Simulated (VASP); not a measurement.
NbN (rock salt) relaxed at rising pressure, in one space group throughout; other phases were not tried. The pressures are those reached. All values below come from PBE GGA, VASP's PBE PAW potentials (set 64) (plane waves; VASP).

```csv
P (GPa),V (Å³/atom),k-mesh
-0.09,10.783,14×14×14
4.93,10.614,14×14×14
9.90,10.459,14×14×14
20.03,10.181,14×14×14
30.08,9.935,15×15×15
```

A change of mesh leaves a small step in the series.

Q: Fit an equation of state and predict the volume at 44.87 GPa.

A: Least squares on the third-order Birch-Murnaghan form, P = (3B0/2)(y⁷ − y⁵)[1 + (3/4)(B′ − 4)(y² − 1)] with y = (V0/V)^(1/3), gives V0 = 10.779 Å³/atom, B0 = 309 GPa and B′ = 4.4, and so 9.624 Å³/atom. The run gave 9.620 Å³/atom, -0.0 % from the fit.

Pressures at which the relaxation failed are left out.

The compound is NbN in the rock salt structure, the cubic δ form, which competes with hexagonal ones. VASP warned that the highest band is occupied, so more bands are needed.
